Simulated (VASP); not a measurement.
Computed with PBEsol GGA, VASP's PBE PAW potentials (set 64) (plane waves; VASP 6.6.1).

The input files of a VASP run:

INCAR:
```
# general
SYSTEM    =  NaNbO3
PREC      =  Accurate
ENCUT     =  520
LREAL     =  F
LASPH     =  T

# electronic loop
EDIFF     =  1E-8
NELM      =  100
ALGO      =  Normal
LMAXMIX   =  4

# smearing
ISMEAR    =  0
SIGMA     =  0.01

# functional
GGA       =  PS

# ions
IBRION    =  8
NSW       =  1

# output
LWAVE     =  F
LCHARG    =  F

# other
LEPSILON  =  T
```

POSCAR:
```
NaNbO3
3.9437030
  1.0000000826   0.0000000000   0.0000000000
  0.0000000000   1.0000000826   0.0000000000
  0.0000000000   0.0000000000   1.0000000826
Na Nb O
1 1 3
Cart
  0.0000000000   0.0000000000   0.0000000000
  0.5000000413   0.5000000413   0.5000000413
  0.5000000413   0.5000000413   0.0000000000
  0.0000000000   0.5000000413   0.5000000413
  0.5000000413   0.0000000000   0.5000000413
```

File KPOINTS:
```
Automatic mesh
0
Gamma
7 7 7
0 0 0
```

POTCAR, in this order: Na_pv Nb_sv O (PBE.64 set). Program: vasp_std.

What VASP printed:

### OUTCAR
```
 ion  position               nearest neighbor table
   1  0.000  0.000  0.000-
   2  0.500  0.500  0.500-   3 1.97   4 1.97   5 1.97   3 1.97   5 1.97   4 1.97
   3  0.500  0.500  0.000-   2 1.97   2 1.97
   4  0.000  0.500  0.500-   2 1.97   2 1.97
   5  0.500  0.000  0.500-   2 1.97   2 1.97
  LATTYP: Found a simple cubic cell.
 ALAT       =     3.9437033259
 Subroutine PRICEL returns:
 Original cell was already a primitive cell.
 Subroutine GETGRP returns: Found 48 space group operations
The static configuration has the point symmetry O_h .
The dynamic configuration has the point symmetry O_h .
 Subroutine INISYM returns: Found 48 space group operations
 Subroutine IBZKPT returns following result:
 Found     20 irreducible k-points:

 Following reciprocal coordinates:
            Coordinates               Weight
  0.000000  0.000000  0.000000      1.000000
  0.142857  0.000000  0.000000      6.000000
  0.285714  0.000000  0.000000      6.000000
  0.428571  0.000000  0.000000      6.000000
  0.142857  0.142857  0.000000     12.000000
  0.285714  0.142857  0.000000     24.000000
  0.428571  0.142857  0.000000     24.000000
  0.285714  0.285714  0.000000     12.000000
  0.428571  0.285714  0.000000     24.000000
  0.428571  0.428571  0.000000     12.000000
  0.142857  0.142857  0.142857      8.000000
  0.285714  0.142857  0.142857     24.000000
  0.428571  0.142857  0.142857     24.000000
  0.285714  0.285714  0.142857     24.000000
  0.428571  0.285714  0.142857     48.000000
  0.428571  0.428571  0.142857     24.000000
  0.285714  0.285714  0.285714      8.000000
  0.428571  0.285714  0.285714     24.000000
  0.428571  0.428571  0.285714     24.000000
  0.428571  0.428571  0.428571      8.000000
 Subroutine IBZKPT_HF returns following result:
   k-points           NKPTS =     20   k-points in BZ     NKDIM =     20   number of bands    NBANDS=     23
   number of dos      NEDOS =    301   number of ions     NIONS =      5
   total plane-waves  NPLWV =  27000
   dimension x,y,z NGX =    30 NGY =   30 NGZ =   30
   dimension x,y,z NGXF=    60 NGYF=   60 NGZF=   60
   ions per type =               1   1   3
   PREC   = accura    normal or accurate (medium, high low for compatibility)
   ISTART =      0    job   : 0-new  1-cont  2-samecut
   ICHARG =      2    charge: 1-file 2-atom 10-const
   ISPIN  =      1    spin polarized calculation?
   LNONCOLLINEAR =      F non collinear calculations
   LSORBIT =      F    spin-orbit coupling
   INIWAV =      1    electr: 0-lowe 1-rand  2-diag
   ENCUT  =  520.0 eV  38.22 Ry    6.18 a.u.   7.33  7.33  7.33*2*pi/ulx,y,z
   NELM   =    100;   NELMIN=  2; NELMDL= -5     # of ELM steps
   EDIFF  = 0.1E-07   stopping-criterion for ELM
   LREAL  =      F    real-space projection
   NLSPLINE    = F    spline interpolate recip. space projectors
   LMAXMIX     =    4 max onsite mixed and CHGCAR
   VOSKOWN=      0    Vosko Wilk Nusair interpolation
   EDIFFG = 0.1E-06   stopping-criterion for IOM
   NSW    =      1    number of steps for IOM
   NBLOCK =      1;   KBLOCK =      1    inner block; outer block
   IBRION =      8    ionic relax: 0-MD 1-quasi-New 2-CG
   NFREE  =      0    steps in history (QN), initial steepest desc. (CG)
   ISIF   =      2    stress and relaxation
   ISYM   =      2    0-nonsym 1-usesym 2-fastsym
   TEIN   =    0.0    initial temperature
   TEBEG  =    0.0;   TEEND  =   0.0 temperature during run
   SMASS  =  -3.00    Nose mass-parameter (am)
   PSTRESS=    0.0 pullay stress
   NELECT =      38.0000    total number of electrons
   EFERMI =   0.00;   METHOD = LEGACY
   ISMEAR =     0;   SIGMA  =   0.01  broadening in eV -4-tet -1-fermi 0-gaus
   IALGO  =     38    algorithm
...
```

### OSZICAR
```
...
RMM:  13    -0.535027733765E+00   -0.68819E-06   -0.85599E-06  4580   0.526E-03    0.835E-04
RMM:  14    -0.535025921386E+00    0.18124E-05   -0.64150E-06  4391   0.430E-03    0.970E-04
RMM:  15    -0.535023303132E+00    0.26183E-05   -0.50180E-06  4001   0.416E-03    0.120E-03
RMM:  16    -0.535024299934E+00   -0.99680E-06   -0.38993E-06  4469   0.318E-03    0.123E-03
RMM:  17    -0.535025975593E+00   -0.16757E-05   -0.35122E-06  4565   0.276E-03    0.128E-03
RMM:  18    -0.535013642334E+00    0.12333E-04   -0.28371E-06  4521   0.284E-03    0.175E-03
RMM:  19    -0.535003691249E+00    0.99511E-05   -0.22161E-06  4709   0.292E-03    0.231E-03
RMM:  20    -0.534997932424E+00    0.57588E-05   -0.20516E-06  4595   0.242E-03    0.267E-03
RMM:  21    -0.535004176961E+00   -0.62445E-05   -0.15768E-06  4328   0.217E-03    0.238E-03
RMM:  22    -0.535008762103E+00   -0.45851E-05   -0.15093E-06  4440   0.187E-03    0.219E-03
RMM:  23    -0.535015916071E+00   -0.71540E-05   -0.11468E-06  4737   0.188E-03    0.184E-03
RMM:  24    -0.535032349375E+00   -0.16433E-04   -0.10385E-06  4981   0.229E-03    0.103E-03
RMM:  25    -0.535044111018E+00   -0.11762E-04   -0.11930E-06  4924   0.196E-03    0.452E-04
RMM:  26    -0.535051070157E+00   -0.69591E-05   -0.82694E-07  4842   0.163E-03    0.115E-04
RMM:  27    -0.535055505653E+00   -0.44355E-05   -0.71469E-07  4658   0.138E-03    0.111E-04
RMM:  28    -0.535056485749E+00   -0.98010E-06   -0.78028E-07  4628   0.114E-03    0.148E-04
RMM:  29    -0.535055763040E+00    0.72271E-06   -0.72982E-07  4337   0.105E-03    0.109E-04
RMM:  30    -0.535054467282E+00    0.12958E-05   -0.82387E-07  4376   0.102E-03    0.347E-05
RMM:  31    -0.535053860255E+00    0.60703E-06   -0.54817E-07  4502   0.946E-04    0.103E-05
RMM:  32    -0.535053727302E+00    0.13295E-06   -0.57473E-07  4626   0.892E-04    0.196E-05
RMM:  33    -0.535053744749E+00   -0.17447E-07   -0.39108E-07  4579   0.855E-04    0.218E-05
RMM:  34    -0.535053820381E+00   -0.75632E-07   -0.59823E-07  4616   0.826E-04    0.262E-05
RMM:  35    -0.535053932614E+00   -0.11223E-06   -0.12037E-07  4462   0.803E-04    0.241E-05
RMM:  36    -0.535054179116E+00   -0.24650E-06   -0.92234E-07  4568   0.783E-04    0.197E-05
RMM:  37    -0.535054301253E+00   -0.12214E-06   -0.14089E-07  4548   0.761E-04    0.161E-05
RMM:  38    -0.535054630198E+00   -0.32895E-06   -0.58019E-07  4691   0.748E-04    0.677E-06
RMM:  39    -0.535054842492E+00   -0.21229E-06   -0.93450E-08  4682   0.730E-04    0.293E-06
RMM:  40    -0.535054729825E+00    0.11267E-06   -0.66775E-07  4457   0.712E-04    0.104E-05
RMM:  41    -0.535054798103E+00   -0.68278E-07   -0.39068E-07  4511   0.695E-04    0.797E-06
RMM:  42    -0.535054877195E+00   -0.79092E-07   -0.49277E-07  4647   0.685E-04    0.980E-06
RMM:  43    -0.535054860289E+00    0.16906E-07   -0.36095E-07  4523   0.671E-04    0.122E-05
RMM:  44    -0.535054886822E+00   -0.26533E-07   -0.24779E-07  4548   0.662E-04    0.153E-05
RMM:  45    -0.535054896757E+00   -0.99350E-08   -0.24419E-07  4627   0.654E-04    0.161E-05
RMM:  46    -0.535054910775E+00   -0.14018E-07   -0.21372E-07  4425   0.645E-04    0.193E-05
RMM:  47    -0.535054907340E+00    0.34349E-08   -0.37222E-07  4388   0.638E-04    0.207E-05
RMM:  48    -0.535054897540E+00    0.98000E-08   -0.38130E-07  4391   0.632E-04    0.245E-05
RMM:  49    -0.535054882397E+00    0.15143E-07   -0.68885E-07  4404   0.624E-04    0.266E-05
RMM:  50    -0.535054882969E+00   -0.57155E-09   -0.29349E-07  4267   0.620E-04    0.294E-05
RMM:  51    -0.535054886582E+00   -0.36137E-08   -0.48810E-07  4244   0.613E-04    0.302E-05
RMM:  52    -0.535054876047E+00    0.10536E-07   -0.19928E-07  4456   0.609E-04    0.328E-05
RMM:  53    -0.535054879334E+00   -0.32876E-08   -0.34590E-07  4233   0.604E-04    0.338E-05
 Linear response progress:
  Degree of freedom:   3/  4
       N       E                     dE             d eps       ncg     rms          rms(c)
RMM:   1    -0.373969110651E+00   -0.37397E+00    0.18563E-01  5712   0.281E+00
RMM:   2    -0.364402518508E+00    0.95666E-02   -0.20609E-02  5032   0.681E-01    0.109E-01
RMM:   3    -0.365973265179E+00   -0.15707E-02   -0.40321E-03  5300   0.242E-01    0.566E-02
RMM:   4    -0.367461838457E+00   -0.14886E-02   -0.68235E-04  5103   0.126E-01    0.165E-02
RMM:   5    -0.367517749013E+00   -0.55911E-04   -0.10122E-04  5955   0.417E-02    0.693E-03
RMM:   6    -0.367527356472E+00   -0.96075E-05   -0.18951E-05  6223   0.165E-02    0.149E-03
RMM:   7    -0.367537479617E+00   -0.10123E-04   -0.52997E-06  6277   0.780E-03    0.671E-04
RMM:   8    -0.367535711592E+00    0.17680E-05   -0.19488E-06  6671   0.395E-03    0.330E-04
RMM:   9    -0.367536075549E+00   -0.36396E-06   -0.69485E-07  6923   0.220E-03    0.146E-04
RMM:  10    -0.367535937242E+00    0.13831E-06   -0.29207E-07  6850   0.143E-03    0.398E-05
RMM:  11    -0.367535882047E+00    0.55195E-07   -0.15291E-07  7416   0.942E-04    0.314E-05
RMM:  12    -0.367536460712E+00   -0.57866E-06   -0.11292E-07  7070   0.699E-04    0.232E-05
RMM:  13    -0.367536428373E+00    0.32339E-07   -0.85653E-08  7464   0.557E-04    0.577E-06
RMM:  14    -0.367536377694E+00    0.50679E-07   -0.82419E-08  7459   0.486E-04    0.104E-05
RMM:  15    -0.367536481884E+00   -0.10419E-06   -0.86564E-08  7304   0.447E-04    0.492E-06
RMM:  16    -0.367536514636E+00   -0.32752E-07   -0.94857E-08  7409   0.424E-04    0.342E-06
RMM:  17    -0.367536502615E+00    0.12020E-07   -0.80085E-08  7090   0.411E-04    0.364E-06
RMM:  18    -0.367536520011E+00   -0.17396E-07   -0.10689E-07  7033   0.405E-04    0.359E-06
RMM:  19    -0.367536530969E+00   -0.10958E-07   -0.52181E-08  6973   0.401E-04    0.215E-06
RMM:  20    -0.367536548762E+00   -0.17793E-07   -0.11242E-07  6952   0.399E-04    0.256E-06
RMM:  21    -0.367536544170E+00    0.45921E-08   -0.51811E-08  6531   0.397E-04    0.144E-06
 Linear response progress:
  Degree of freedom:   4/  4
       N       E                     dE             d eps       ncg     rms          rms(c)
RMM:   1    -0.395204772132E+00   -0.39520E+00    0.12164E-01  3984   0.312E+00
RMM:   2    -0.373371011862E+00    0.21834E-01   -0.35891E-02  3314   0.907E-01    0.180E-01
RMM:   3    -0.375905457813E+00   -0.25344E-02   -0.99916E-03  3463   0.385E-01    0.105E-01
RMM:   4    -0.377985531785E+00   -0.20801E-02   -0.21877E-03  3635   0.217E-01    0.390E-02
RMM:   5    -0.378508813534E+00   -0.52328E-03   -0.49273E-04  3925   0.966E-02    0.151E-02
RMM:   6    -0.378625056383E+00   -0.11624E-03   -0.14511E-04  4126   0.414E-02    0.676E-03
RMM:   7    -0.378605132212E+00    0.19924E-04   -0.48037E-05  3903   0.224E-02    0.167E-03
RMM:   8    -0.378621393540E+00   -0.16261E-04   -0.17529E-05  4374   0.119E-02    0.875E-04
RMM:   9    -0.378627852411E+00   -0.64589E-05   -0.57300E-06  4488   0.632E-03    0.671E-04
RMM:  10    -0.378634139380E+00   -0.62870E-05   -0.22801E-06  4217   0.382E-03    0.289E-04
RMM:  11    -0.378633662823E+00    0.47656E-06   -0.96016E-07  4269   0.229E-03    0.322E-05
RMM:  12    -0.378633644850E+00    0.17973E-07   -0.89244E-07  4629   0.138E-03    0.884E-05
RMM:  13    -0.378633644085E+00    0.76461E-09   -0.23788E-07  4706   0.925E-04    0.106E-04
RMM:  14    -0.378633012325E+00    0.63176E-06   -0.40362E-07  4278   0.700E-04    0.195E-04
RMM:  15    -0.378634157869E+00   -0.11455E-05   -0.29357E-07  4016   0.611E-04    0.118E-04
RMM:  16    -0.378635574459E+00   -0.14166E-05   -0.32343E-07  4106   0.587E-04    0.157E-04
RMM:  17    -0.378635947076E+00   -0.37262E-06   -0.26532E-07  4330   0.443E-04    0.175E-04
RMM:  18    -0.378636499172E+00   -0.55210E-06   -0.29570E-07  4219   0.438E-04    0.230E-04
RMM:  19    -0.378636423081E+00    0.76091E-07   -0.25128E-07  4352   0.385E-04    0.214E-04
RMM:  20    -0.378636419113E+00    0.39678E-08   -0.28583E-07  4561   0.372E-04    0.221E-04
RMM:  21    -0.378636530707E+00   -0.11159E-06   -0.23817E-07  4232   0.374E-04    0.227E-04
 Linear response finished
```

### OUTCAR
```
------------------------ aborting loop because EDIFF is reached ----------------------------------------

 HEAD OF MICROSCOPIC STATIC DIELECTRIC TENSOR (INDEPENDENT PARTICLE, excluding Hartree and local field effects)
 ------------------------------------------------------
           6.322209     0.000000    -0.000000
           0.000000     6.322209    -0.000000
           0.000000     0.000000     6.322209
 ------------------------------------------------------

 MACROSCOPIC STATIC DIELECTRIC TENSOR (including local field effects in DFT)
 ------------------------------------------------------
           6.208481    -0.000000    -0.000000
           0.000000     6.208481     0.000000
          -0.000000     0.000000     6.208481
 ------------------------------------------------------

 PIEZOELECTRIC TENSOR (including local field effects)  for field in x, y, z        (e  Angst)
          XX          YY          ZZ          XY          YZ          ZX
  --------------------------------------------------------------------------------
  x     0.00000     0.00000     0.00000     0.00000     0.00000     0.00000
  y     0.00000     0.00000     0.00000     0.00000     0.00000     0.00000
  z     0.00000     0.00000     0.00000     0.00000     0.00000     0.00000

 PIEZOELECTRIC TENSOR (including local field effects)  for field in x, y, z        (C/m^2)
          XX          YY          ZZ          XY          YZ          ZX
  --------------------------------------------------------------------------------
  x     0.00000     0.00000     0.00000     0.00000     0.00000     0.00000
  y     0.00000     0.00000     0.00000     0.00000     0.00000     0.00000
  z     0.00000     0.00000     0.00000     0.00000     0.00000     0.00000

 BORN EFFECTIVE CHARGES (including local field effects) (in |e|, cummulative output)
 ---------------------------------------------------------------------------------
 ion    1
    1     1.13045     0.00000    -0.00000
    2     0.00000     1.13045    -0.00000
    3    -0.00000    -0.00000     1.13045
 ion    2
    1     9.53207     0.00000    -0.00000
    2    -0.00000     9.53207    -0.00000
    3     0.00000     0.00000     9.53207
 ion    3
    1    -1.67814     0.00000     0.00000
    2    -0.00000    -1.67814    -0.00000
    3     0.00000     0.00000    -7.30623
 ion    4
    1    -7.30623     0.00000     0.00000
    2     0.00000    -1.67814     0.00000
    3     0.00000     0.00000    -1.67814
 ion    5
    1    -1.67814    -0.00000    -0.00000
    2    -0.00000    -7.30623    -0.00000
    3     0.00000     0.00000    -1.67814

   1 f  =   16.005104 THz   100.563036 2PiTHz  533.872813 cm-1    66.191763 meV
             X         Y         Z           dx          dy          dz
      0.000000  0.000000  0.000000    -0.037561   -0.019429    0.000000
      1.971852  1.971852  1.971852    -0.018887   -0.009770   -0.000000
      1.971852  1.971852  0.000000    -0.331685   -0.171572    0.000000
      0.000000  1.971852  1.971852     0.753068   -0.171572   -0.000000
      1.971852  0.000000  1.971852    -0.331685    0.389544   -0.000000

   2 f  =   16.005104 THz   100.563036 2PiTHz  533.872813 cm-1    66.191763 meV
             X         Y         Z           dx          dy          dz
      0.000000  0.000000  0.000000    -0.000000    0.000000   -0.042289
      1.971852  1.971852  1.971852    -0.000000    0.000000   -0.021264
      1.971852  1.971852  0.000000    -0.000000    0.000000    0.847854
      0.000000  1.971852  1.971852     0.000000    0.000000   -0.373432
      1.971852  0.000000  1.971852    -0.000000   -0.000000   -0.373432

   3 f  =   16.005104 THz   100.563036 2PiTHz  533.872813 cm-1    66.191763 meV
             X         Y         Z           dx          dy          dz
      0.000000  0.000000  0.000000    -0.019429    0.037561   -0.000000
      1.971852  1.971852  1.971852    -0.009770    0.018887    0.000000
      1.971852  1.971852  0.000000    -0.171572    0.331685   -0.000000
      0.000000  1.971852  1.971852     0.389544    0.331685   -0.000000
      1.971852  0.000000  1.971852    -0.171572   -0.753068    0.000000

   4 f  =    4.857229 THz    30.518869 2PiTHz  162.019713 cm-1    20.087875 meV
             X         Y         Z           dx          dy          dz
      0.000000  0.000000  0.000000     0.000000   -0.000000   -0.000000
      1.971852  1.971852  1.971852    -0.000000    0.000000   -0.000000
      1.971852  1.971852  0.000000    -0.694129    0.095392    0.000000
      0.000000  1.971852  1.971852     0.000000   -0.095392    0.095315
      1.971852  0.000000  1.971852     0.694129    0.000000   -0.095315

   5 f  =    4.857229 THz    30.518869 2PiTHz  162.019713 cm-1    20.087875 meV
             X         Y         Z           dx          dy          dz
      0.000000  0.000000  0.000000     0.000000   -0.000000   -0.000000
      1.971852  1.971852  1.971852    -0.000000   -0.000000   -0.000000
      1.971852  1.971852  0.000000    -0.096475   -0.002085   -0.000000
      0.000000  1.971852  1.971852    -0.000000    0.002085   -0.700491
      1.971852  0.000000  1.971852     0.096475   -0.000000    0.700491

   6 f  =    4.857229 THz    30.518869 2PiTHz  162.019713 cm-1    20.087875 meV
             X         Y         Z           dx          dy          dz
      0.000000  0.000000  0.000000     0.000000    0.000000    0.000000
      1.971852  1.971852  1.971852     0.000000   -0.000000   -0.000000
      1.971852  1.971852  0.000000     0.094218    0.700640   -0.000000
      0.000000  1.971852  1.971852     0.000000   -0.700640   -0.015061
      1.971852  0.000000  1.971852    -0.094218    0.000000    0.015061

   7 f  =    3.441211 THz    21.621768 2PiTHz  114.786450 cm-1    14.231700 meV
             X         Y         Z           dx          dy          dz
      0.000000  0.000000  0.000000    -0.008616    0.007535    0.899730
      1.971852  1.971852  1.971852     0.004160   -0.003638   -0.434450
      1.971852  1.971852  0.000000     0.000260   -0.000227    0.010051
      0.000000  1.971852  1.971852    -0.000096   -0.000227   -0.027164
      1.971852  0.000000  1.971852     0.000260    0.000084   -0.027164

   8 f  =    3.441211 THz    21.621768 2PiTHz  114.786450 cm-1    14.231700 meV
...
```
(Selected blocks of OUTCAR.)

The dielectric response may not be converged in the k-mesh; for small gaps it tends to come out too large.

The structure comes from a computed database's NaNbO3 entry (Pm-3m); how it stands against other phases isn't given here. It was relaxed first.
